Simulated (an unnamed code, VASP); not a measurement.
# ZnSe (ZnSe, zinc blende, strained to AlAs (110)): VASP beside the unnamed code

Aim: how closely do two programs agree when they are given the same cell, functional and k mesh? The cell is generated by rule, not measured, and may not be a known phase. Of the first pair: The structure shown is the start of the unnamed-code relaxation below; VASP solves that cell, so the two are compared at the walk's first step.

Method: plane waves, with VASP 6.6.1 beside it; PBE and PBEsol, in the unnamed code.

**1. Starting point**

It takes space group F-43m (No. 216, cubic). Conventional cell: a = 5.665 Å, b = 5.665 Å, c = 5.665 Å, α = 90.00°, β = 90.00°, γ = 90.00°. Zn has 4 Se at 2.45 Å nearest. Nearest to Se lie 4 Zn at 2.45 Å. Farther neighbours and most contacts between anions are not listed. That group holds within 0.01 Å; judged at 0.001 Å it is Imm2 (No. 44).

Coordinates:

```cif
data_structure
_symmetry_space_group_name_H-M 'F-43m'
_symmetry_Int_Tables_number 216
_cell_length_a 5.6645
_cell_length_b 5.6645
_cell_length_c 5.6645
_cell_angle_alpha 90.000
_cell_angle_beta 90.000
_cell_angle_gamma 90.000
_cell_volume 181.75
loop_
_atom_site_label
_atom_site_type_symbol
_atom_site_symmetry_multiplicity
_atom_site_Wyckoff_symbol
_atom_site_fract_x
_atom_site_fract_y
_atom_site_fract_z
_atom_site_occupancy
Zn1 Zn 4 c 0.25000 0.75000 0.75000 1
Se1 Se 4 b 0.50000 0.50000 0.50000 1
```

**2. The unnamed code: relaxation, PBE**

The unnamed code runs on its default PAW (the set named soft_2) files.

The two programs are compared at the cell with which this relaxation starts, whose forces are those of its first step.

Input file input.yaml:

```yaml
crystal:
  lattice:
    - [4.0029314883, 0.0, 0.0]
    - [0.0, 5.661, 0.0]
    - [0.0, 0.0, 4.0103561095]
  atoms:
    - { symbol: Zn, position: [0.0, 0.0, 0.0] }
    - { symbol: Se, position: [0.5, 0.75, 0.0] }
    - { symbol: Zn, position: [0.5, 0.5, 0.5] }
    - { symbol: Se, position: [0.0, 0.25, 0.5] }
hamiltonian:
  xc: pbe
kpoints:
  mp_grid: { grid: [8, 6, 8] }
scf:
  occupations: { method: fixed }
  convergence: { dr2_threshold: 1.0e-09 }
output:
  eigenvalues: true
relax:
  cell: { fix: [a, b, alpha, beta, gamma] }
  f_tol: 0.01
  max_steps: 40
checkpoint:
  write: pbe.a.run
  compress: false
  write_wavefunctions: false
```

Launch:

```sh
$ dft run input.yaml --threads 4 --pin off --max-ram 16384MiB --backend cpu --events-out ev --progress --plain --runs-dir out
```

Numbers of over 12 decimals in the logs are rounded to 6 here.

What it wrote:

```text
Warning: relax.cell: scf.convergence.dr2_threshold = 1e-9 eV is looser than the 4e-10 eV advised for a relaxation that steers and ends on the stress (1e-10 eV for each atom of the cell: 4). What an SCF threshold leaves in a stress goes as its square root, and in the free energy as the threshold itself, and one threshold admits the most on a small cell: [figures from the program's tests cut] Set scf.convergence.dr2_threshold to 4e-10 eV or tighter. The threshold is an SCF's pass mark: one that does not reach it within its budget of iterations ends unconverged, or closes short of it on a stop that the run arms, and scf.convergence.dr2_threshold's page says what that costs each kind of run
Engine: dft, x86_64-unknown-linux-gnu
Pseudopotentials: kind: paw
Pseudopotential: Zn, paw, valence charge 12, recommended cutoff 420 eV (normal), Zn.paw
Pseudopotential: Se, paw, valence charge 16, recommended cutoff 420 eV (normal), Se.paw
Functional definition: PBE
  parameter kappa = 0.804
  parameter beta = 0.066725
  exchange = pbe_x(kappa = kappa, mu = beta*pi^2/3)
  correlation = pbe_c(beta = beta)
Crystal: 4 atoms, lattice volume = 90.877 Å³
Basis set: ecut = 420 eV, 1787 PW (Γ), exchange–correlation on 54×80×54 points (8 copies of the dense FFT grid, shifted against one another)
Bands: 34, of which v1, the nominal top of the filled ones, is band 28 counted from 1 (27 counted from 0)
Symmetry: 8 space group operations
Space group: Imm2 (ITA 44), of the structure as read, at distance tolerance 4.5e-5 Å
k-points: 100 of 384 (time reversal used)
Non-local potential: Zn, projectors of the file, l = 0: 2, l = 1: 2, l = 2: 3, l = 3: 1
Non-local potential: Se, projectors of the file, l = 0: 2, l = 1: 2, l = 2: 3, l = 3: 1
PAW form: soft (Blöchl's): semilocal exchange-correlation on the pseudo side does not see the compensation charge
PAW one-centre angular grid: Zn, 590 points (default); XC on 64 Gauss nodes
PAW one-centre angular grid: Se, 590 points (default); XC on 64 Gauss nodes
Initial density: superposition of atomic densities (neutral atoms: chi_scale 0, normalization atom), corrected by the library's trained network
Initial wavefunctions: pseudopotential atomic-orbital guess
Functional: x = pbe(κ = 0.804, μ = 0.219515), c = pbe(β = 0.066725)
SCF iter   1: F=—  HF=-17579.051685 eV  |F-HF|=—  |Δ(HF+E_count)|=         —  Δρ=8.01e-4  dr2=8.37e-4  ethr=1.77e-3  ⟨swp⟩=5.0  Hψ=12562  notcnv=0  defer=384
preconditioner: auto → Resta (q_TF=auto, 2.517 Å⁻¹)  ε∞=5.4  [insulator: Δε(μ)=1.285 eV  Ē_g=11.161 eV  n_scr=28 (ndim 8)  ℏωp=23.4 eV  f_vac=0.118  ε∞_Penn≈5.4]
SCF iter   2: F=—  HF=-17579.051428 eV  |F-HF|=—  |Δ(HF+E_count)|=   2.57e-4  Δρ=5.02e-4  dr2=3.48e-4  ethr=1.50e-6  ⟨swp⟩=2.0  Hψ=7200  notcnv=0  defer=400
SCF iter   3: F=—  HF=-17579.051491 eV  |F-HF|=—  |Δ(HF+E_count)|=   6.32e-5  Δρ=3.57e-4  dr2=6.19e-5  ethr=6.21e-7  ⟨swp⟩=2.0  Hψ=6210  notcnv=0  defer=400
SCF iter   4: F=—  HF=-17579.051413 eV  |F-HF|=—  |Δ(HF+E_count)|=   7.82e-5  Δρ=1.06e-4  dr2=9.46e-6  ethr=1.11e-7  ⟨swp⟩=2.0  Hψ=6010  notcnv=0  defer=190
SCF iter   5: F=—  HF=-17579.051404 eV  |F-HF|=—  |Δ(HF+E_count)|=   8.56e-6  Δρ=8.35e-5  dr2=6.15e-6  ethr=1.69e-8  ⟨swp⟩=2.0  Hψ=6010  notcnv=0  defer=190
SCF iter   6: F=—  HF=-17579.051403 eV  |F-HF|=—  |Δ(HF+E_count)|=   1.68e-6  Δρ=2.28e-5  dr2=9.73e-7  ethr=1.10e-8  ⟨swp⟩=2.9  Hψ=5956  notcnv=0  defer=190
SCF iter   7: F=—  HF=-17579.051403 eV  |F-HF|=—  |Δ(HF+E_count)|=   2.30e-7  Δρ=7.25e-6  dr2=5.40e-8  ethr=1.74e-9  ⟨swp⟩=2.0  Hψ=6010  notcnv=0  defer=190
SCF iter   8: F=—  HF=-17579.051403 eV  |F-HF|=—  |Δ(HF+E_count)|=   4.18e-8  Δρ=1.19e-6  dr2=1.20e-9  ethr=9.65e-11  ⟨swp⟩=2.0  Hψ=6010  notcnv=0  defer=190
SCF iter   9: F=-17579.051403 eV  HF=-17579.051403 eV  |F-HF|=9.82e-11  |Δ(HF+E_count)|=   2.14e-9  Δρ=2.04e-7  dr2=3.34e-11  ethr=1.79e-12  ⟨swp⟩=9.2  Hψ=16698  notcnv=0
SCF 1 converged in 9 iterations: F = -17579.051403 eV  dr2 = 3.34e-11
  greatest PAW one-centre occupation: 1.000 electrons in one spin orbital (limit 2), on the Se atom at site 3 (counted from 0), in its partial waves of l = 2
relax step   1: F+E_penalty+E_count = -17579.05140303 eV  Δ(F+E_penalty+E_count) = +0.000e0 eV  max|allowed force component| = 1.067e-2 eV/Å  Δτ_max = 0.0000 Å  P = +2.213 GPa  Ω = 90.877 Å³  fix = [a, b, alpha, beta, gamma]  reactions: a +2.314, b +2.229 GPa  (9 SCF iters, accepted)
[...]
relax step   2: F+E_penalty+E_count = -17579.06249355 eV  Δ(F+E_penalty+E_count) = -1.109e-2 eV  max|allowed force component| = 3.850e-3 eV/Å  Δτ_max = 0.0091 Å  P = +1.182 GPa  Ω = 92.341 Å³  energy of the carried Pulay correction = -4.924e-4 eV  fix = [a, b, alpha, beta, gamma]  reactions: a +1.744, b +1.373 GPa  (8 SCF iters, accepted)
[...]
relax step   3: F+E_penalty+E_count = -17579.06286020 eV  Δ(F+E_penalty+E_count) = -3.666e-4 eV  max|allowed force component| = 3.879e-3 eV/Å  Δτ_max = 0.0017 Å  P = +0.946 GPa  Ω = 92.696 Å³  energy of the carried Pulay correction = -6.107e-4 eV  fix = [a, b, alpha, beta, gamma]  reactions: a +1.627, b +1.177 GPa  (7 SCF iters, accepted)
[...]
relax step   4: F+E_penalty+E_count = -17579.06347341 eV  Δ(F+E_penalty+E_count) = -6.132e-4 eV  max|allowed force component| = 3.821e-3 eV/Å  Δτ_max = 0.0000 Å  P = +0.945 GPa  Ω = 92.696 Å³  fix = [a, b, alpha, beta, gamma]  reactions: a +1.627, b +1.176 GPa  stress off target by 3.20e-2 GPa on what of the cell is left free  SCF on the basis re-selected at this cell (its energy is not comparable with the rows above)  (7 SCF iters)
basis re-selected at this cell: Δ(F+E_penalty+E_count) = -6.132e-4 eV, ΔP = -0.001 GPa vs the last step (what re-selecting the basis moved, of the pressure what is left beyond the Pulay correction that the steps carried, after the strain that the cell walked since its last selection, with what the two solves' SCF thresholds leave and, on support functions, any second-order correction that the steps lacked; it is no measure of the basis error at this ecutwfc). The dense FFT grid was sized anew with the basis: this SCF ran on 27×40×30 points, the steps before it on 27×40×27, so part of this shift can come from that change (see relax.cell in the input reference). [rest of the remark cut]
SCF converged after 7 iterations
Free energy (F): -17579.063473 eV
Harris-Foulkes:  -17579.063473 eV  (|F-HF|=1.39e-9)
Internal energy: -17579.063473 eV  (E = F + TS)
E sigma→0 (E₀):  -17579.063473 eV
Fermi energy:    6.579343 eV
--- Per-component energies (eV) ---
  E_band       = -773.862427
  E_kinetic    = 499.405776
  E_local      = -8835.767455  (includes V_loc(G=0)·N_el)
  E_nonlocal   = 37.070704
  E_hartree    = 4091.188019
  E_xc         = -482.504354
  E_vxc        = -299.908650  (∫ρ·V_xc dr)
  E_paw        = -7479.133442  (= ΣΔE_a)
  E_vpaw       = -357.038483  (= ΣTr[D̂ρ^β])
  E_aug_tail   = -0.001831  (compensation charges beyond the density's cutoff)
  E_ewald      = -5409.320892
  E_smearing   = -0.000000  (= −TS)
  E_closure    = -0.000000  (closes the sum)
  Σ components = -17579.063473   (vs F -17579.063473, Δ=0.00e0)
--- Forces (eV/Å), atoms counted from 1 ---
  atom   1  Zn    -0.00000000    -0.00382066    -0.00000000
  atom   2  Se     0.00000000     0.00382114     0.00000000
  atom   3  Zn    -0.00000000    -0.00382066    -0.00000000
  atom   4  Se     0.00000000     0.00382114     0.00000000
  max |Σ_I F_I| component: 9.48e-7 eV/Å
--- Stress (GPa, compression-positive) ---
        1.626827       0.000000       0.000000
        0.000000       1.176105       0.000000
        0.000000       0.000000       0.032034
  P = ⅓ Tr σ = 0.9450 GPa (9.450 kbar)
--- Band table (eV; the first three rows and the last of 100) ---
  k-point 0: bands = [... 24 lower, 4.4841, 6.4597, 6.5524, 6.5793, 7.7422, 9.4689, 9.9937, 12.2287, ... 2 higher]
  k-point 1: bands = [... 24 lower, 4.5813, 5.5343, 6.3115, 6.5314, 8.5884, 9.9003, 10.3695, 12.1214, ... 2 higher]
  k-point 2: bands = [... 24 lower, 4.2888, 4.8539, 5.6673, 6.3740, 9.6036, 10.2390, 11.8289, 12.1430, ... 2 higher]
  k-point 99: bands = [... 24 lower, 3.8530, 3.8530, 3.9505, 3.9505, 12.0492, 12.0492, 12.0606, 12.0606, ... 2 higher]
--- Relaxed structure (3 steps of the walk, 3 accepted, 1 SCFs on fresh bases) ---
  F+E_penalty+E_count = -17579.06347341 eV   max|allowed force component| = 3.821e-3 eV/Å   (the final SCF, on the basis selected at the relaxed cell)
  cell:  # Å, volume = 92.6964 Å³
    - [4.0029314883, 0.0, 0.0]
    - [0.0, 5.661, 0.0]
    - [0.0, 0.0, 4.090644]
  atoms:
    - { symbol: Zn, position: [0.0, 0.00190819, 0.0] }
    - { symbol: Se, position: [0.5, 0.748092, 0.0] }
    - { symbol: Zn, position: [0.5, 0.501908, 0.500000] }
    - { symbol: Se, position: [0.0, 0.248092, 0.500000] }
```

Wall time 21 s (4 threads of AMD EPYC 9R14 (Zen 4), shared host); peak memory 0.62 GiB.

Reading the cycles: dr2 is the Hartree energy of the density residual (eV), the measure of convergence; HF is the Harris–Foulkes estimate of the energy, which meets the free energy F at convergence.

**3. VASP: single point, PBE, start cell, pair 1**

The same cell, functional and mesh now go to VASP, with its own data sets.

Lines of VASP's logs that name or quote its potential files are left out.

Input file INCAR:

```
SYSTEM = ZnSe
PREC = Accurate
ENCUT = 400
EDIFF = 1E-06
NELM = 120
ISMEAR = 0
SIGMA = 0.01
LREAL = .FALSE.
ALGO = Normal
GGA = PE
NBANDS = 24
LORBIT = 11
LWAVE = .FALSE.
LCHARG = .FALSE.
ISIF = 2
LASPH = .TRUE.
GGA_COMPAT = .FALSE.
EFERMI = MIDGAP
KPAR = 2
```

Input file POSCAR:

```
ZnSe
1.0
    4.0029310000      0.0000000000      0.0000000000
    0.0000000000      5.6610000000      0.0000000000
    0.0000000000      0.0000000000      4.0103560000
Zn Se
2 2
Direct
    0.0000000000      0.0000000000      0.0000000000
    0.5000001249      0.5000000000      0.5000000000
    0.5000001249      0.7500000000      0.0000000000
    0.0000000000      0.2500000000      0.5000000000
```

Input file KPOINTS:

```
Automatic mesh
0
Gamma
8 6 8
0 0 0
```

Potentials, in the order of the species: Zn and Se (PBE family, release 64).

Launch:

```sh
$ mpirun -np 2 vasp_std
```

What it wrote:

```text
[banner, memory and clock lines left out]
running    2 mpi-ranks, on    1 nodes
 distrk:  each k-point on    1 cores,    2 groups
 distr:  one band on    1 cores,    1 groups

 POSCAR found type information on POSCAR ZnSe
 POSCAR found :  2 types and       4 ions
 LDA part: xc-table for (Slater+PW92), standard interpolation
 POSCAR, INCAR and KPOINTS ok, starting setup
 FFT: planning ... GRIDC
 FFT: planning ... GRID_SOFT
 FFT: planning ... GRID
 WAVECAR not read
 entering main loop
       N       E                     dE             d eps       ncg     rms          rms(c)
DAV:   1     0.203096274600E+03    0.20310E+03   -0.14871E+04  4800   0.144E+03
DAV:   2     0.393272358590E+01   -0.19916E+03   -0.19268E+03  5224   0.310E+02
DAV:   3    -0.123828595264E+02   -0.16316E+02   -0.16244E+02  6000   0.941E+01
DAV:   4    -0.126104929242E+02   -0.22763E+00   -0.22758E+00  5264   0.118E+01
DAV:   5    -0.126121615798E+02   -0.16687E-02   -0.16686E-02  5992   0.926E-01    0.676E+00
DAV:   6    -0.120532434464E+02    0.55892E+00   -0.13882E+00  6832   0.316E+01    0.516E+00
DAV:   7    -0.120359740935E+02    0.17269E-01   -0.76709E-01  5312   0.535E+00    0.202E+00
DAV:   8    -0.120358644577E+02    0.10964E-03   -0.17230E-02  5448   0.167E+00    0.628E-01
DAV:   9    -0.120361581413E+02   -0.29368E-03   -0.50810E-03  6352   0.114E+00    0.106E-01
DAV:  10    -0.120362543394E+02   -0.96198E-04   -0.59445E-04  5488   0.384E-01    0.523E-02
DAV:  11    -0.120363727405E+02   -0.11840E-03   -0.21792E-04  5296   0.942E-02    0.114E-02
DAV:  12    -0.120363775622E+02   -0.48217E-05   -0.11069E-05  6688   0.517E-02    0.606E-03
DAV:  13    -0.120363785288E+02   -0.96667E-06   -0.64159E-06  5200   0.210E-02
   1 F= -.12036379E+02 E0= -.12036379E+02  d E =0.000000E+00
```

Parts of OUTCAR (step 3):

```text
ion  position               nearest neighbor table
   1  0.000  0.000  0.000-   3 2.45   3 2.45   4 2.45   4 2.45
   2  0.500  0.500  0.500-   4 2.45   4 2.45   3 2.45   3 2.45
   3  0.500  0.750  0.000-   1 2.45   1 2.45   2 2.45   2 2.45
   4  0.000  0.250  0.500-   2 2.45   2 2.45   1 2.45   1 2.45

  LATTYP: Found a simple orthorhombic cell.
 ALAT       =     4.0029310000
 B/A-ratio  =     1.0018548908
 C/A-ratio  =     1.4142137349

 Subroutine GETGRP returns: Found  4 space group operations
 (whereof  4 operations were pure point group operations)

The static configuration has the point symmetry C_2v.

 Found    100 irreducible k-points:

   k-points           NKPTS =    100   k-points in BZ     NKDIM =    100   number of bands    NBANDS=     24

   dimension x,y,z NGX =    28 NGY =   40 NGZ =   28
   dimension x,y,z NGXF=    56 NGYF=   80 NGZF=   56

   ENCUT  =  400.0 eV  29.40 Ry    5.42 a.u.   6.53  9.23  6.54*2*pi/ulx,y,z

   NELECT =      36.0000    total number of electrons

 k-points in reciprocal lattice and weights: Automatic mesh
   0.00000000  0.00000000  0.00000000       0.003
   0.12500000  0.00000000  0.00000000       0.005
   0.25000000  0.00000000  0.00000000       0.005
   0.37500000  0.00000000  0.00000000       0.005
   0.50000000  0.00000000  0.00000000       0.003
   0.00000000  0.16666667  0.00000000       0.005
   0.12500000  0.16666667  0.00000000       0.010
   0.25000000  0.16666667  0.00000000       0.010
   0.37500000  0.16666667  0.00000000       0.010
[...]
0.37500000  0.50000000  0.50000000       0.005
   0.50000000  0.50000000  0.50000000       0.003

 average (electrostatic) potential at core
       1 -37.0804       2 -37.0804       3 -55.9610       4 -55.9610

 E-fermi :   2.2765

 k-point     1 :       0.0000    0.0000    0.0000
  band No.  band energies     occupation
    ...
     14      -0.5765      2.00000
     15      -0.5594      2.00000
     16       1.6230      2.00000
     17       1.6295      2.00000
     18       1.6296      2.00000
     19       2.9234      0.00000
     20       4.6038      0.00000
     21       5.0802      0.00000
     22       7.4144      0.00000
     23       7.4266      0.00000
    ...

 k-point     2 :       0.1250    0.0000    0.0000
  band No.  band energies     occupation
    ...
     14      -0.9410      2.00000
     15      -0.4724      2.00000
     16       0.6802      2.00000
     17       1.3904      2.00000
     18       1.5761      2.00000
     19       3.7469      0.00000
     20       4.8632      0.00000
     21       5.6872      0.00000
     22       7.2648      0.00000
     23       7.5218      0.00000
    ...

 k-point     3 :       0.2500    0.0000    0.0000
  band No.  band energies     occupation
    ...
     14      -1.4663      2.00000
     15      -0.6115      2.00000
     16      -0.1808      2.00000
     17       0.7403      2.00000
     18       1.4188      2.00000
     19       4.7062      0.00000
     20       5.1949      0.00000
     21       7.1941      0.00000
     22       7.2407      0.00000
     23       7.8269      0.00000
    ...

  Total        1.3238959      1.2757263      1.1984232      0.0000000      0.0000000      0.0000000
  in kB       23.3405036     22.4912661     21.1283991      0.0000000      0.0000000      0.0000000
  external PRESSURE =      22.3200562 kB  Pullay stress =       0.0000000 kB

  energy-cutoff  :      400.00
  volume of cell :       90.88
      direct lattice vectors                 reciprocal lattice vectors
     4.002931000  0.000000000  0.000000000     0.249816947  0.000000000  0.000000000
     0.000000000  5.661000000  0.000000000     0.000000000  0.176647235  0.000000000
     0.000000000  0.000000000  4.010356000     0.000000000  0.000000000  0.249354421

 POSITION                                       TOTAL-FORCE (eV/Angst)
 -----------------------------------------------------------------------------------
      0.00000      0.00000      0.00000         0.000000      0.010969      0.000000
      2.00147      2.83050      2.00518         0.000000      0.010969     -0.000000
      2.00147      4.24575      0.00000        -0.000000     -0.010969      0.000000
      0.00000      1.41525      2.00518         0.000000     -0.010969      0.000000
 -----------------------------------------------------------------------------------
    total drift:                               -0.000261     -0.000023      0.000000

  FREE ENERGIE OF THE ION-ELECTRON SYSTEM (eV)
  ---------------------------------------------------
  free  energy   TOTEN  =       -12.0363785288 eV

  energy  without entropy=      -12.0363785288  energy(sigma->0) =      -12.03637853

 total charge
# of ion       s       p       d       tot
------------------------------------------
    1        0.535   0.448   9.785  10.768
    2        0.535   0.448   9.785  10.768
    3        1.437   2.430   0.030   3.897
    4        1.437   2.430   0.030   3.897
--------------------------------------------------
tot          3.943   5.756  19.630  29.329

[... 3 further parts left out ...]
```

The run ends at a pressure of 2.23 GPa, with forces up to 0.011 eV/Å.

**4. Side by side**

Known differences besides the potentials themselves: fixed occupations in the unnamed code, narrow Gaussian smearing in VASP; the data sets hold 56 valence electrons in the unnamed code (on its default PAW (the set named soft_2) files) and 36 in VASP; the cutoff is 420 eV in the unnamed code and 400 eV in VASP. Total energies have different zeros and are not compared.

The forces differ by 0.17 meV/Å r.m.s.; no other quantity is compared for this pair.

**5. The unnamed code: relaxation, PBE**

This run makes the geometry at which the two programs are then compared. The cell compared in this pair holds 92.70 Å³, against 90.88 Å³ for the pair before.

The structure compared here is the end of the unnamed-code relaxation.

This is the run of step 2 again, met here at its other cell.

(Part 1 of 2 ends here.)

[Lines on the potential files, build, host, timing and source positions are cut from VASP's logs without a mark.]

[Logs are printed without paths, hosts, clocks, repeated set-up lines and the standing remarks that a program may print on its own settings, such as how far it seeks lower states.]

[Hosts, paths, dates, database ids (printed as entryN), source tags and the programs' standing remarks are cut or masked in the printed files.]

[VASP runs that did not converge can be left out without a line of their own.]
